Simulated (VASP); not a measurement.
Input for VASP

**KPOINTS**
```
Automatic mesh
0
Gamma
7 7 7
0 0 0
```

File POSCAR:
```
GdN
1
    0.0000000000     2.4900000000     2.4900000000
    2.4900000000     0.0000000000     2.4900000000
    2.4900000000     2.4900000000     0.0000000000
Gd N
1 1
Direct
  0.0000000000   0.0000000000   0.0000000000
  0.5000000000   0.5000000000   0.5000000000
```

INCAR:
```
SYSTEM = GdN
PREC = Accurate
ENCUT = 520
EDIFF = 1E-6
NELM = 100
ALGO = Normal
LREAL = .FALSE.
LASPH = .TRUE.
ISMEAR = -1
SIGMA = 1.5
GGA = PE
LMAXMIX = 6
LWAVE = .FALSE.
LCHARG = .FALSE.
ISIF = 2
```

POTCAR, in this order: Gd_3 N (PBE.64 set). Program: vasp_std.

The resulting files:

### standard output
```
...
DAV:   1     0.437347621478E+02    0.43735E+02   -0.70282E+03   440   0.120E+03
DAV:   2    -0.167843628469E+02   -0.60519E+02   -0.56437E+02   584   0.237E+02
DAV:   3    -0.199261461612E+02   -0.31418E+01   -0.30662E+01   593   0.437E+01
DAV:   4    -0.199804027766E+02   -0.54257E-01   -0.53481E-01   555   0.504E+00
DAV:   5    -0.199826340580E+02   -0.22313E-02   -0.22148E-02   580   0.552E-01    0.251E+01
DAV:   6    -0.187476872643E+02    0.12349E+01   -0.10371E+01   509   0.206E+01    0.203E+01
DAV:   7    -0.186212122663E+02    0.12647E+00   -0.77901E-01   514   0.643E+00    0.132E+01
DAV:   8    -0.186304414248E+02   -0.92292E-02   -0.74863E-02   509   0.259E+00    0.277E+00
DAV:   9    -0.186258640255E+02    0.45774E-02   -0.22786E-02   521   0.994E-01    0.312E-01
DAV:  10    -0.186259792469E+02   -0.11522E-03   -0.12572E-03   503   0.271E-01    0.195E-01
DAV:  11    -0.186259870040E+02   -0.77571E-05   -0.13917E-04   581   0.926E-02    0.327E-02
DAV:  12    -0.186259889418E+02   -0.19379E-05   -0.23063E-05   594   0.195E-02    0.146E-02
DAV:  13    -0.186259900527E+02   -0.11109E-05   -0.19989E-05   512   0.125E-02    0.496E-03
DAV:  14    -0.186259921091E+02   -0.20564E-05   -0.20275E-05   304   0.403E-03    0.594E-03
DAV:  15    -0.186259944945E+02   -0.23854E-05   -0.23914E-05   298   0.223E-03    0.823E-03
DAV:  16    -0.186259975139E+02   -0.30194E-05   -0.30012E-05   292   0.117E-03    0.159E-02
DAV:  17    -0.186260012621E+02   -0.37481E-05   -0.37806E-05   283   0.257E-03    0.151E-02
DAV:  18    -0.186260056843E+02   -0.44223E-05   -0.44167E-05   283   0.148E-03    0.205E-02
DAV:  19    -0.186260161622E+02   -0.10478E-04   -0.10445E-04   265   0.716E-04    0.475E-02
DAV:  20    -0.186260321473E+02   -0.15985E-04   -0.15919E-04   262   0.117E-03    0.589E-02
DAV:  21    -0.186260437438E+02   -0.11596E-04   -0.11556E-04   256   0.520E-04    0.773E-02
DAV:  22    -0.186260572639E+02   -0.13520E-04   -0.13452E-04   256   0.834E-04    0.983E-02
DAV:  23    -0.186260716424E+02   -0.14378E-04   -0.14320E-04   256   0.631E-04    0.117E-01
DAV:  24    -0.186261072782E+02   -0.35636E-04   -0.35302E-04   253   0.559E-04    0.189E-01
DAV:  25    -0.186261426652E+02   -0.35387E-04   -0.35098E-04   250   0.169E-03    0.211E-01
DAV:  26    -0.186261612426E+02   -0.18577E-04   -0.18489E-04   253   0.666E-04    0.242E-01
DAV:  27    -0.186261780471E+02   -0.16805E-04   -0.16726E-04   253   0.544E-04    0.263E-01
DAV:  28    -0.186261889612E+02   -0.10914E-04   -0.10859E-04   256   0.676E-04    0.278E-01
DAV:  29    -0.186261981145E+02   -0.91533E-05   -0.91082E-05   253   0.736E-04    0.291E-01
DAV:  30    -0.186262051338E+02   -0.70193E-05   -0.69893E-05   256   0.522E-04    0.301E-01
DAV:  31    -0.186262118175E+02   -0.66837E-05   -0.66784E-05   253   0.488E-04    0.312E-01
DAV:  32    -0.186262159470E+02   -0.41296E-05   -0.40779E-05   247   0.482E-04    0.317E-01
DAV:  33    -0.186262180725E+02   -0.21255E-05   -0.22745E-05   247   0.693E-04    0.318E-01
DAV:  34    -0.186262198967E+02   -0.18241E-05   -0.17604E-05   247   0.482E-04    0.321E-01
DAV:  35    -0.186262212283E+02   -0.13316E-05   -0.12779E-05   247   0.359E-04    0.325E-01
DAV:  36    -0.186262221960E+02   -0.96771E-06   -0.10130E-05   247   0.326E-04    0.326E-01
DAV:  37    -0.186262228481E+02   -0.65217E-06   -0.74377E-06   247   0.955E-04

 -----------------------------------------------------------------------------
|                                                                             |
|           W    W    AA    RRRRR   N    N  II  N    N   GGGG   !!!           |
|           W    W   A  A   R    R  NN   N  II  NN   N  G    G  !!!           |
|           W    W  A    A  R    R  N N  N  II  N N  N  G       !!!           |
|           W WW W  AAAAAA  RRRRR   N  N N  II  N  N N  G  GGG   !            |
|           WW  WW  A    A  R   R   N   NN  II  N   NN  G    G                |
|           W    W  A    A  R    R  N    N  II  N    N   GGGG   !!!           |
|                                                                             |
|     Your highest band is occupied at some k-points! Unless you are          |
|     performing a calculation for an insulator or semiconductor, without     |
|     unoccupied bands, you have included TOO FEW BANDS!! Please increase     |
|     the parameter NBANDS in file INCAR to ensure that the highest band      |
|     is unoccupied at all k-points. It is always recommended to include      |
|     a few unoccupied bands to accelerate the convergence of                 |
|     molecular-dynamics runs (even for insulators or semiconductors),        |
|     since the presence of unoccupied bands improves wavefunction            |
|     prediction and helps to suppress 'band-crossings'.                      |
|                                                                             |
 -----------------------------------------------------------------------------

   1 F= -.18626223E+02 E0= -.15659898E+02  d E =-.593265E+01
```

File OUTCAR:
```
------------------------ aborting loop because EDIFF is reached ----------------------------------------
  FORCE on cell =-STRESS in cart. coord.  units (eV):
  Direction    XX          YY          ZZ          XY          YZ          ZX
  --------------------------------------------------------------------------------------
  Total        1.9779973      1.9779973      1.9779973      0.0000000     -0.0000000      0.0000000
  in kB      102.6380114    102.6380114    102.6380114      0.0000000     -0.0000000      0.0000000
  external PRESSURE =     102.6380114 kB  Pullay stress =       0.0000000 kB
  volume of cell :       30.88
      direct lattice vectors                 reciprocal lattice vectors
     0.000000000  2.490000000  2.490000000    -0.200803213  0.200803213  0.200803213
     2.490000000  0.000000000  2.490000000     0.200803213 -0.200803213  0.200803213
     2.490000000  2.490000000  0.000000000     0.200803213  0.200803213 -0.200803213
 POSITION                                       TOTAL-FORCE (eV/Angst)
 -----------------------------------------------------------------------------------
      0.00000      0.00000      0.00000         0.000000      0.000000      0.000000
      2.49000      2.49000      2.49000        -0.000000      0.000000     -0.000000
 -----------------------------------------------------------------------------------
    total drift:                                0.000000      0.000000      0.000000
  FREE ENERGIE OF THE ION-ELECTRON SYSTEM (eV)
  ---------------------------------------------------
  free  energy   TOTEN  =       -18.6262228481 eV

  energy  without entropy=      -12.6935740870  energy(sigma->0) =      -15.65989847
```
(Selected blocks of OUTCAR.)

Problem. Read input and log: which fault does this run have?
(A) SIGMA is far too large
(B) LSORBIT needs the non-collinear program vasp_ncl
(C) ICHARG = 11 asks for a fixed density, but there is no CHGCAR
(D) a line-mode KPOINTS file was used for a self-consistent run

Solution. A, SIGMA is far too large. The run ends without an error. Against the sound run, the energy per atom (σ→0) goes up by 0.249 eV/atom; the pressure goes up by 10.09 GPa.

To mend it, set ISMEAR = 0, set SIGMA = 0.05.

The mended run (PBE GGA, plane waves, VASP's PBE PAW potentials (set 64)) converges, and its OSZICAR ends with
```
   1 F= -.16159022E+02 E0= -.16158817E+02  d E =-.410122E-03
```

The compound is GdN in the rock salt structure. The cell was not relaxed at this level. The warning about too few bands comes from the large smearing, which partly fills the highest band; the mended run has the same number of bands and doesn't give it. The 4f electrons are frozen in the core of the lanthanide potential, so 4f levels, which can set the real gap, and their magnetism are missing.
